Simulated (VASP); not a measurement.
Computed with PBE GGA, VASP's PBE PAW potentials (set 64) (plane waves; VASP).

VASP ran on this input.

### INCAR
```
! general
SYSTEM  = Ga35GeN36
PREC    = Normal
ENCUT   = 400
LREAL   = Auto   ! projection in real space or not
LASPH   = .TRUE.   ! aspherical one-centre terms
ISYM    = 0
NELECT  = 291.0

! electronic loop
EDIFF   = 1E-5   ! SCF stop (eV)
NELM    = 100
NELMIN  = 4
ALGO    = Fast
LMAXMIX = 4   ! l cut-off of mixed one-centre charges

! smearing
ISMEAR  = 0
SIGMA   = 0.05   ! width (eV)

! functional
GGA     = PE   ! PBE

! spin
ISPIN   = 2   ! spin-polarised
MAGMOM  = 72*0.0139
NUPDOWN = 1

! ions
IBRION  = 2   ! conjugate gradients
NSW     = 60   ! most ionic steps
ISIF    = 2   ! forces and stress, cell fixed
EDIFFG  = -0.03   ! ionic stop

! output
LWAVE   = .TRUE.
LCHARG  = .FALSE.
LORBIT  = 10
```

**POSCAR**
```
Ga35GeN36
1.0
  4.8683178927  -8.4321738171   0.0000000000
  4.8683178927   8.4321738171   0.0000000000
  0.0000000000   0.0000000000  10.5562839806
Ga N Ge
35 36 1
Direct
  0.2222220000   0.1111110000   0.2500000000
  0.1111110000   0.2222220000   0.0000000000
  0.2222220000   0.1111110000   0.7500000000
  0.1075820000   0.2211740000   0.4992540000
  0.2161800000   0.4414330000   0.2457970000
  0.1111110000   0.5555560000   0.0000000000
  0.2260990000   0.4435850000   0.7485860000
  0.1102450000   0.5540330000   0.5045960000
  0.2222220000   0.7777780000   0.2500000000
  0.1111110000   0.8888890000   0.0000000000
  0.2222220000   0.7777780000   0.7500000000
  0.1111110000   0.8888890000   0.5000000000
  0.5555560000   0.1111110000   0.2500000000
  0.4444440000   0.2222220000   0.0000000000
  0.5555560000   0.1111110000   0.7500000000
  0.4461440000   0.2185300000   0.4976840000
  0.5575120000   0.4476160000   0.2539430000
  0.4444440000   0.5555560000   0.0000000000
  0.5498240000   0.4400290000   0.7534860000
  0.5602940000   0.7819460000   0.2489580000
  0.4444440000   0.8888890000   0.0000000000
  0.5493940000   0.7740510000   0.7528080000
  0.4446970000   0.8860930000   0.4977150000
  0.8888890000   0.1111110000   0.2500000000
  0.7777780000   0.2222220000   0.0000000000
  0.8888890000   0.1111110000   0.7500000000
  0.7777780000   0.2222220000   0.5000000000
  0.8888890000   0.4444440000   0.2500000000
  0.7777780000   0.5555560000   0.0000000000
  0.8888890000   0.4444440000   0.7500000000
  0.7758290000   0.5530480000   0.4974090000
  0.8888890000   0.7777780000   0.2500000000
  0.7777780000   0.8888890000   0.0000000000
  0.8888890000   0.7777780000   0.7500000000
  0.7772860000   0.8904000000   0.5000870000
  0.2222220000   0.1111110000   0.4385000000
  0.1111110000   0.2222220000   0.1885000000
  0.2222220000   0.1111110000   0.9385000000
  0.1111110000   0.2222220000   0.6885000000
  0.2230530000   0.4445900000   0.4340300000
  0.1111110000   0.5555560000   0.1885000000
  0.2222220000   0.4444440000   0.9385000000
  0.1111110000   0.5555560000   0.6885000000
  0.2222220000   0.7777780000   0.4385000000
  0.1111110000   0.8888890000   0.1885000000
  0.2222220000   0.7777780000   0.9385000000
  0.1111110000   0.8888890000   0.6885000000
  0.5555560000   0.1111110000   0.4385000000
  0.4444440000   0.2222220000   0.1885000000
  0.5555560000   0.1111110000   0.9385000000
  0.4444440000   0.2222220000   0.6885000000
  0.5519610000   0.4441200000   0.4357410000
  0.4444440000   0.5555560000   0.1885000000
  0.5555560000   0.4444440000   0.9385000000
  0.4470490000   0.5578830000   0.6904340000
  0.5553230000   0.7724720000   0.4391340000
  0.4444440000   0.8888890000   0.1885000000
  0.5555560000   0.7777780000   0.9385000000
  0.4444440000   0.8888890000   0.6885000000
  0.8888890000   0.1111110000   0.4385000000
  0.7777780000   0.2222220000   0.1885000000
  0.8888890000   0.1111110000   0.9385000000
  0.7777780000   0.2222220000   0.6885000000
  0.8888890000   0.4444440000   0.4385000000
  0.7777780000   0.5555560000   0.1885000000
  0.8888890000   0.4444440000   0.9385000000
  0.7777780000   0.5555560000   0.6885000000
  0.8888890000   0.7777780000   0.4385000000
  0.7777780000   0.8888890000   0.1885000000
  0.8888890000   0.7777780000   0.9385000000
  0.7777780000   0.8888890000   0.6885000000
  0.4397140000   0.5552520000   0.4992920000
```

File KPOINTS:
```
Automatic mesh
0
Gamma
1 1 1
0 0 0
```

POTCAR, in this order: Ga N Ge (PBE.64 set). Program: vasp_gam.

The resulting files:

OSZICAR:
```
...
   2 F= -.42332390E+03 E0= -.42332390E+03  d E =-.304615E+00  mag=     1.0000
       N       E                     dE             d eps       ncg     rms          rms(c)
DAV:   1    -0.423343746779E+03   -0.19854E-01   -0.28777E+00   800   0.419E+00    0.408E-01
RMM:   2    -0.423348758808E+03   -0.50120E-02   -0.69787E-02   737   0.567E-01    0.199E-01
RMM:   3    -0.423349031734E+03   -0.27293E-03   -0.10812E-02   801   0.197E-01    0.119E-01
RMM:   4    -0.423348840857E+03    0.19088E-03   -0.21084E-03   744   0.885E-02    0.530E-02
RMM:   5    -0.423348873037E+03   -0.32180E-04   -0.49326E-04   840   0.405E-02    0.265E-02
RMM:   6    -0.423348868563E+03    0.44740E-05   -0.11812E-04   704   0.194E-02    0.133E-02
RMM:   7    -0.423348870330E+03   -0.17675E-05   -0.24383E-05   479   0.910E-03
   3 F= -.42334887E+03 E0= -.42334887E+03  d E =-.329585E+00  mag=     1.0000
       N       E                     dE             d eps       ncg     rms          rms(c)
DAV:   1    -0.423374557571E+03   -0.25689E-01   -0.63488E+00   768   0.634E+00    0.502E-01
RMM:   2    -0.423384345270E+03   -0.97877E-02   -0.12674E-01   737   0.750E-01    0.220E-01
RMM:   3    -0.423385286615E+03   -0.94134E-03   -0.19493E-02   782   0.274E-01    0.155E-01
RMM:   4    -0.423384939600E+03    0.34702E-03   -0.34592E-03   743   0.118E-01    0.807E-02
RMM:   5    -0.423384973164E+03   -0.33564E-04   -0.95166E-04   782   0.609E-02    0.346E-02
RMM:   6    -0.423384974678E+03   -0.15139E-05   -0.24699E-04   815   0.284E-02    0.208E-02
RMM:   7    -0.423384976464E+03   -0.17859E-05   -0.37316E-05   518   0.122E-02
   4 F= -.42338498E+03 E0= -.42338498E+03  d E =-.361061E-01  mag=     1.0000
       N       E                     dE             d eps       ncg     rms          rms(c)
DAV:   1    -0.423385814151E+03   -0.83947E-03   -0.36984E-01   864   0.153E+00    0.122E-01
RMM:   2    -0.423386384496E+03   -0.57034E-03   -0.73697E-03   737   0.181E-01    0.533E-02
RMM:   3    -0.423386444437E+03   -0.59941E-04   -0.11608E-03   786   0.666E-02    0.374E-02
RMM:   4    -0.423386425555E+03    0.18882E-04   -0.19891E-04   743   0.285E-02    0.197E-02
RMM:   5    -0.423386427415E+03   -0.18601E-05   -0.55375E-05   616   0.150E-02
   5 F= -.42338643E+03 E0= -.42338643E+03  d E =-.375571E-01  mag=     1.0000
       N       E                     dE             d eps       ncg     rms          rms(c)
DAV:   1    -0.423395168311E+03   -0.87428E-02   -0.40482E+00   736   0.497E+00    0.358E-01
RMM:   2    -0.423401220691E+03   -0.60524E-02   -0.73500E-02   737   0.543E-01    0.142E-01
RMM:   3    -0.423402138347E+03   -0.91766E-03   -0.12684E-02   797   0.206E-01    0.109E-01
RMM:   4    -0.423402027508E+03    0.11084E-03   -0.18054E-03   757   0.814E-02    0.636E-02
RMM:   5    -0.423402006574E+03    0.20934E-04   -0.52361E-04   744   0.470E-02    0.227E-02
RMM:   6    -0.423402011796E+03   -0.52221E-05   -0.12922E-04   738   0.209E-02    0.129E-02
RMM:   7    -0.423402013369E+03   -0.15728E-05   -0.21934E-05   463   0.909E-03
   6 F= -.42340201E+03 E0= -.42340201E+03  d E =-.155860E-01  mag=     1.0000
       N       E                     dE             d eps       ncg     rms          rms(c)
DAV:   1    -0.423402376846E+03   -0.36505E-03   -0.97211E-01   768   0.244E+00    0.175E-01
RMM:   2    -0.423403825103E+03   -0.14483E-02   -0.17533E-02   737   0.266E-01    0.701E-02
RMM:   3    -0.423404044087E+03   -0.21898E-03   -0.30197E-03   797   0.101E-01    0.534E-02
RMM:   4    -0.423404017939E+03    0.26148E-04   -0.43003E-04   764   0.398E-02    0.312E-02
RMM:   5    -0.423404012068E+03    0.58714E-05   -0.12321E-04   723   0.230E-02    0.109E-02
RMM:   6    -0.423404012899E+03   -0.83171E-06   -0.26605E-05   489   0.102E-02
   7 F= -.42340401E+03 E0= -.42340401E+03  d E =-.175855E-01  mag=     1.0000
       N       E                     dE             d eps       ncg     rms          rms(c)
DAV:   1    -0.423406500278E+03   -0.24882E-02   -0.13889E+00   736   0.295E+00    0.220E-01
RMM:   2    -0.423408502568E+03   -0.20023E-02   -0.25387E-02   737   0.332E-01    0.939E-02
RMM:   3    -0.423408743330E+03   -0.24076E-03   -0.41691E-03   786   0.123E-01    0.657E-02
RMM:   4    -0.423408697419E+03    0.45911E-04   -0.67360E-04   765   0.507E-02    0.378E-02
RMM:   5    -0.423408696196E+03    0.12234E-05   -0.19011E-04   759   0.271E-02    0.129E-02
RMM:   6    -0.423408698243E+03   -0.20473E-05   -0.41092E-05   540   0.122E-02
   8 F= -.42340870E+03 E0= -.42340870E+03  d E =-.468534E-02  mag=     1.0000
       N       E                     dE             d eps       ncg     rms          rms(c)
DAV:   1    -0.423408715914E+03   -0.19718E-04   -0.88069E-03   840   0.235E-01    0.188E-02
RMM:   2    -0.423408730157E+03   -0.14243E-04   -0.16863E-04   731   0.274E-02    0.844E-03
RMM:   3    -0.423408731757E+03   -0.16001E-05   -0.25957E-05   493   0.105E-02    0.569E-03
RMM:   4    -0.423408731601E+03    0.15617E-06   -0.52826E-06   444   0.476E-03
   9 F= -.42340873E+03 E0= -.42340873E+03  d E =-.471870E-02  mag=     1.0000
       N       E                     dE             d eps       ncg     rms          rms(c)
DAV:   1    -0.423409920573E+03   -0.11888E-02   -0.45894E-01   736   0.170E+00    0.123E-01
RMM:   2    -0.423410544598E+03   -0.62403E-03   -0.81322E-03   737   0.195E-01    0.575E-02
RMM:   3    -0.423410642952E+03   -0.98354E-04   -0.14862E-03   818   0.736E-02    0.427E-02
RMM:   4    -0.423410618322E+03    0.24630E-04   -0.20740E-04   747   0.293E-02    0.228E-02
RMM:   5    -0.423410617222E+03    0.11002E-05   -0.71450E-05   686   0.175E-02
  10 F= -.42341062E+03 E0= -.42341062E+03  d E =-.188562E-02  mag=     1.0000
       N       E                     dE             d eps       ncg     rms          rms(c)
DAV:   1    -0.423410620358E+03   -0.20361E-05   -0.10629E-02   880   0.259E-01    0.222E-02
RMM:   2    -0.423410638369E+03   -0.18011E-04   -0.23769E-04   750   0.335E-02    0.108E-02
RMM:   3    -0.423410640654E+03   -0.22855E-05   -0.35302E-05   519   0.126E-02    0.801E-03
RMM:   4    -0.423410639886E+03    0.76796E-06   -0.74596E-06   443   0.583E-03
  11 F= -.42341064E+03 E0= -.42341064E+03  d E =-.190829E-02  mag=     1.0000
       N       E                     dE             d eps       ncg     rms          rms(c)
DAV:   1    -0.423410987879E+03   -0.34722E-03   -0.42113E-01   736   0.163E+00    0.110E-01
RMM:   2    -0.423411574799E+03   -0.58692E-03   -0.71752E-03   737   0.179E-01    0.484E-02
RMM:   3    -0.423411661217E+03   -0.86418E-04   -0.12531E-03   807   0.678E-02    0.355E-02
RMM:   4    -0.423411642105E+03    0.19112E-04   -0.16632E-04   749   0.269E-02    0.190E-02
RMM:   5    -0.423411640799E+03    0.13060E-05   -0.48362E-05   605   0.150E-02
  12 F= -.42341164E+03 E0= -.42341164E+03  d E =-.100091E-02  mag=     1.0000
       N       E                     dE             d eps       ncg     rms          rms(c)
DAV:   1    -0.423411640979E+03    0.11267E-05   -0.12391E-03   880   0.878E-02    0.858E-03
RMM:   2    -0.423411643610E+03   -0.26318E-05   -0.32151E-05   504   0.124E-02    0.416E-03
RMM:   3    -0.423411644050E+03   -0.43968E-06   -0.52207E-06   423   0.499E-03    0.294E-03
RMM:   4    -0.423411644045E+03    0.53842E-08   -0.11573E-06   300   0.234E-03
  13 F= -.42341164E+03 E0= -.42341164E+03  d E =-.100416E-02  mag=     1.0000
       N       E                     dE             d eps       ncg     rms          rms(c)
DAV:   1    -0.423411841037E+03   -0.19699E-03   -0.22310E-01   736   0.117E+00    0.825E-02
RMM:   2    -0.423412164109E+03   -0.32307E-03   -0.39006E-03   737   0.129E-01    0.355E-02
RMM:   3    -0.423412201940E+03   -0.37831E-04   -0.62408E-04   799   0.485E-02    0.257E-02
RMM:   4    -0.423412189097E+03    0.12843E-04   -0.85625E-05   717   0.201E-02    0.125E-02
RMM:   5    -0.423412189725E+03   -0.62861E-06   -0.25568E-05   477   0.106E-02
  14 F= -.42341219E+03 E0= -.42341219E+03  d E =-.545681E-03  mag=     1.0000
```

File OUTCAR:
```
------------------------ aborting loop because EDIFF is reached ----------------------------------------
  FORCE on cell =-STRESS in cart. coord.  units (eV):
  Direction    XX          YY          ZZ          XY          YZ          ZX
  --------------------------------------------------------------------------------------
  Total       25.4915976     25.7901400     13.3812588     -0.0496099     -0.0350355     -0.0357594
  in kB       47.1246455     47.6765414     24.7370560     -0.0917106     -0.0647678     -0.0661061
  external PRESSURE =      39.8460810 kB  Pullay stress =       0.0000000 kB
  volume of cell :      866.68
      direct lattice vectors                 reciprocal lattice vectors
     4.868317893 -8.432173817  0.000000000     0.102704879 -0.059296690  0.000000000
     4.868317893  8.432173817  0.000000000     0.102704879  0.059296690  0.000000000
     0.000000000  0.000000000 10.556283981     0.000000000  0.000000000  0.094730305
  FREE ENERGIE OF THE ION-ELECTRON SYSTEM (eV)
  ---------------------------------------------------
  free  energy   TOTEN  =      -423.4121897255 eV

  energy  without entropy=     -423.4121897255  energy(sigma->0) =     -423.41218973

 total charge

# of ion       s       p       d       tot
------------------------------------------
    1        1.007   1.348   0.357   2.712
    2        1.004   1.351   0.359   2.714
    3        1.006   1.355   0.360   2.721
    4        1.009   1.364   0.363   2.737
    5        1.004   1.346   0.355   2.706
    6        1.004   1.350   0.359   2.713
    7        1.005   1.347   0.356   2.708
    8        1.009   1.363   0.363   2.735
    9        1.007   1.348   0.357   2.712
   10        1.004   1.351   0.359   2.713
   11        1.005   1.354   0.360   2.719
   12        1.005   1.355   0.360   2.719
   13        1.005   1.350   0.359   2.714
   14        1.004   1.351   0.359   2.714
   15        1.006   1.352   0.359   2.716
   16        1.009   1.363   0.362   2.734
   17        1.005   1.346   0.355   2.706
   18        1.004   1.349   0.359   2.711
   19        1.005   1.347   0.356   2.708
   20        1.004   1.346   0.356   2.706
   21        1.004   1.350   0.358   2.713
   22        1.005   1.347   0.356   2.708
   23        1.009   1.363   0.362   2.734
   24        1.005   1.350   0.359   2.714
   25        1.004   1.353   0.360   2.717
   26        1.006   1.352   0.359   2.716
   27        1.002   1.353   0.361   2.715
   28        1.005   1.350   0.359   2.715
   29        1.004   1.350   0.359   2.713
   30        1.006   1.351   0.358   2.715
   31        1.009   1.363   0.362   2.734
   32        1.007   1.348   0.357   2.712
   33        1.004   1.350   0.359   2.714
   34        1.005   1.354   0.360   2.719
   35        1.009   1.363   0.363   2.735
   36        1.247   2.444   0.000   3.691
   37        1.249   2.444   0.000   3.693
   38        1.248   2.445   0.000   3.694
   39        1.248   2.445   0.000   3.694
   40        1.275   2.416   0.000   3.691
   41        1.249   2.444   0.000   3.693
   42        1.249   2.443   0.000   3.692
   43        1.248   2.445   0.000   3.694
   44        1.247   2.444   0.000   3.691
   45        1.249   2.443   0.000   3.692
   46        1.248   2.445   0.000   3.694
   47        1.251   2.443   0.000   3.694
   48        1.253   2.445   0.000   3.698
   49        1.249   2.444   0.000   3.693
   50        1.249   2.445   0.000   3.693
   51        1.248   2.446   0.000   3.694
   52        1.274   2.416   0.000   3.691
   53        1.249   2.438   0.000   3.687
   54        1.248   2.443   0.000   3.691
   55        1.254   2.428   0.000   3.683
   56        1.274   2.416   0.000   3.691
   57        1.249   2.444   0.000   3.693
   58        1.249   2.443   0.000   3.692
   59        1.248   2.445   0.000   3.694
   60        1.253   2.445   0.000   3.698
   61        1.248   2.446   0.000   3.694
   62        1.249   2.445   0.000   3.694
   63        1.249   2.443   0.000   3.692
   64        1.253   2.445   0.000   3.698
   65        1.249   2.445   0.000   3.693
   66        1.249   2.445   0.000   3.694
   67        1.248   2.445   0.000   3.694
   68        1.247   2.444   0.000   3.691
   69        1.249   2.444   0.000   3.693
   70        1.248   2.446   0.000   3.694
   71        1.248   2.445   0.000   3.694
   72        1.171   1.051   0.184   2.406
--------------------------------------------------
tot         81.412 136.279  12.749 230.440

 magnetization (x)

# of ion       s       p       d       tot
------------------------------------------
    1        0.004   0.000  -0.000   0.005
    2        0.000   0.000   0.000   0.000
    3        0.003   0.001   0.000   0.004
    4        0.006   0.010   0.002   0.017
    5        0.002   0.003   0.001   0.006
    6        0.000   0.000   0.000   0.000
    7        0.002   0.002   0.001   0.005
    8        0.006   0.009   0.002   0.017
    9        0.004   0.000  -0.000   0.005
...
```
(Selected blocks of OUTCAR.)

**CONTCAR**
```
Ga35GeN36
   1.00000000000000
     4.8683178927000004   -8.4321738171000007    0.0000000000000000
     4.8683178927000004    8.4321738171000007    0.0000000000000000
     0.0000000000000000    0.0000000000000000   10.5562839805999999
  Ga              N               Ge
    35    36     1
Direct
     0.2222174283413879    0.1110852827834092    0.2498760025267135
     0.1110947084068878    0.2221000636147151    0.9996423861524517
     0.2217473364842677    0.1102963562022616    0.7501257717560474
     0.1084059786601103    0.2194025337850721    0.5004614160266121
     0.2205244409322018    0.4435848912351740    0.2496783445336878
     0.1110848530798712    0.5555971077607289    0.9998633366840871
     0.2206924657542312    0.4435306716831301    0.7498871500007920
     0.1083549860314227    0.5550952659485799    0.5004879480552866
     0.2222439789731477    0.7777591871146324    0.2500042157045513
     0.1110579395591769    0.8886827291281935    0.9999665043220241
     0.2219540273058486    0.7776445152576187    0.7500661300075853
     0.1109505641393235    0.8886343245515448    0.4997650586218764
     0.5556358533642777    0.1111369311753318    0.2499869203947230
     0.4442198332495422    0.2220512785614788    0.9998381737995303
     0.5556510830151947    0.1108728364943843    0.7505550880660534
     0.4440316484931086    0.2196197847471581    0.5005131870978128
     0.5558408698070737    0.4436938793886116    0.2498400706089290
     0.4442675148107448    0.5554618631476207    0.0008960709740960
     0.5556342789140548    0.4432637248071707    0.7500450673425823
     0.5560553654336653    0.7787782180832333    0.2497650085770038
     0.4442566238033309    0.8887038531563460    0.9999491812101079
     0.5559474387375473    0.7786309258350967    0.7499494092780249
     0.4440742874774563    0.8904737284501639    0.5003429493446733
     0.8887509059473110    0.1110744439500818    0.2497961007421392
     0.7777944442707290    0.2221852988548710    0.0002619216331913
     0.8885311331681540    0.1109069167249871    0.7503739997071306
     0.7775266308793730    0.2219264788460760    0.4996367855439302
     0.8885312870458848    0.4442539063593539    0.2499341732039717
     0.7776696718392820    0.5555726755857618    0.9999999575568123
     0.8884366649626347    0.4439550640493758    0.7505209165471650
     0.7793504166239441    0.5552364102081927    0.5005565400276417
     0.8887350581256288    0.7776959043178719    0.2500270041280091
     0.7777361981457374    0.8887624791007450    0.9996896147555046
     0.8889661258042123    0.7776262490825934    0.7502111193255275
     0.7796118875787298    0.8904724820970457    0.5004551770993640
     0.2219595024204300    0.1107921413194722    0.4383583330249413
     0.1110020776754233    0.2220095831197412    0.1878166455855947
     0.2221533461398410    0.1109381990169181    0.9383224682420117
     0.1109119054830149    0.2216311736293150    0.6887144515351586
     0.2157294849935900    0.4409097051616040    0.4391520933329252
     0.1108563876587802    0.5555843060014399    0.1881319068650212
     0.2226740515173353    0.4446934301952849    0.9380462855229013
     0.1107350948452255    0.5554345013606833    0.6887165241303632
     0.2219549867705779    0.7773203495029571    0.4384482700536158
     0.1109553129718376    0.8887742131420375    0.1883441855557957
     0.2222123478958431    0.7776686010686794    0.9382929275026110
     0.1108852481440528    0.8884986324425113    0.6881063957558334
     0.5557364076487772    0.1109877232757770    0.4380483519207862
     0.4443884110439109    0.2221179288234449    0.1880375752349696
     0.5555643959631704    0.1110451085349117    0.9386312509214069
     0.4439389209918884    0.2214864116197438    0.6887975748583320
     0.5576630609545393    0.4414552808657359    0.4393314012875548
     0.4440689372393128    0.5553547964997696    0.1896432236762843
     0.5551092430700848    0.4446212139468499    0.9382121152066728
     0.4441632341203716    0.5551587021928974    0.6866724993525103
     0.5579868549024553    0.7826661682111872    0.4392535869255260
     0.4444446180014786    0.8888461263892703    0.1881570697142347
     0.5551888168232537    0.7771027708965085    0.9381127382888117
     0.4441105338731101    0.8886360315575492    0.6886733307636195
     0.8881896225450288    0.1108841524142000    0.4378565024543964
     0.7777476189379735    0.2221871524292917    0.1882372292891358
     0.8887861090652884    0.1110505910200153    0.9384317478001492
     0.7775545985759544    0.2219575091874235    0.6881269000906927
     0.8880305121818474    0.4436144908700523    0.4379692001657386
     0.7775030845745343    0.5555306462559680    0.1881616007215774
     0.8887568569704009    0.4443793930227834    0.9386457646989222
     0.7775342038750481    0.5553922146538421    0.6888545972053389
     0.8886672895899203    0.7774216492399308    0.4384749756998225
     0.7776462075525090    0.8887664063756330    0.1879474946166338
     0.8888394253949289    0.7776519771086985    0.9384114202103169
     0.7777610342453212    0.8885579997504657    0.6887387874087061
     0.4436363261774308    0.5549154568087949    0.4961078730253855
```

At this cut-off the stress carries a Pulay error, which pulls relaxed volumes low. The cell is charged, with a uniform compensating background. The supercell is sampled at Γ alone, which is coarse: total energies, pressure and levels can be off, energies of defects by several tenths of an eV.

The cell is a supercell with a defect, built from GaN (wurtzite): Ge_Ga, charge -2. Ge on a Ga site is a shallow donor, so this charge is a hypothetical one: the cell holds more electrons than the donor binds. The unpaired spin isn't spread evenly: it is largest on Ge (0.18 μB) and the N atoms next to it. The energy and pressure aren't those of an isolated defect with all its electrons bound.
